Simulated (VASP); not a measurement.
Here is a VASP 6.6.1 calculation.

Contents of INCAR:

```
PREC = Accurate ; ENCUT = 520
EDIFF = 1E-6 ; ISMEAR = 0
SIGMA = 0.1 ; LREAL = False
LASPH = True ; NELM = 100
ALGO = Normal ; ISIF = 2
LWAVE = False ; LCHARG = False
GGA = CA ; NBANDS = 28
```

Contents of KPOINTS:

```
Automatic mesh
0
Gamma
  3 2 1
  0.5 0.5 0
```

The input POSCAR:

```
KAlH4
1.0
   -5.2944690000      0.0000000000      0.0000000000
   -2.6774810000      6.6553560000      0.0000000000
    0.0000000000      0.0000000000    -14.5213240000
K H Al
2 8 2
Direct
    0.7268650656      0.0293927177      0.7415139969
    0.5074696241      0.5669230917      0.8253200603
    0.1576049374      0.9587801163      0.8406643223
    0.8466518490      0.3255858890      0.7253479779
    0.4375337588      0.8210056682      0.6848347299
    0.2158508362      0.5282515315      0.9902652816
    0.0419446107      0.6317238327      0.7145212792
    0.3683582412      0.2730569184      0.8267113935
    0.7254350023      0.8002861154      0.8784124643
    0.7847569796      0.3493994912      0.9149925310
    0.1217970270      0.1828208739      0.8947394879
    0.9168255759      0.7669546152      0.9909192853
```

Potentials or basis: VASP PAW LDA potentials, release 64 (K_sv, H, Al).

Run with:

```bash
$ cat potpaw_LDA.64/K_sv/POTCAR potpaw_LDA.64/H/POTCAR potpaw_LDA.64/Al/POTCAR > POTCAR
$ mpirun -np 1 vasp_std > vasp.out
```

Problem. Predict the band gap on the k mesh.

Solution. 0.18 eV, indirect (least direct gap 0.32 eV).

Problem. Predict the largest force.

Solution. 2.469 eV/Å.

Forces in eV/Å, atoms in the order of the input:
```
K    0.159 -0.363  0.547
K    0.528  0.756  0.635
H   -0.175  0.529 -0.842
H   -0.661 -0.169 -0.627
H    0.244 -0.127 -0.190
H    0.708  0.925  0.214
H    0.136  0.110 -0.147
H    1.594 -0.625 -1.434
H   -0.778 -0.269 -1.081
H   -1.447 -1.370 -0.470
Al  -0.083  0.991  2.260
Al  -0.224 -0.389  1.136
```

Caveat: the k mesh is coarse (spacing up to 0.47 Å⁻¹), so the values aren't converged. LDA gaps usually lie below the measured ones, often by a third to a half.

Timing: the LDA single point behind this (12 atoms in its input) needed 59 s of wall time on one MPI rank of Intel Xeon 6975P-C (Granite Rapids). The host was shared with other jobs.
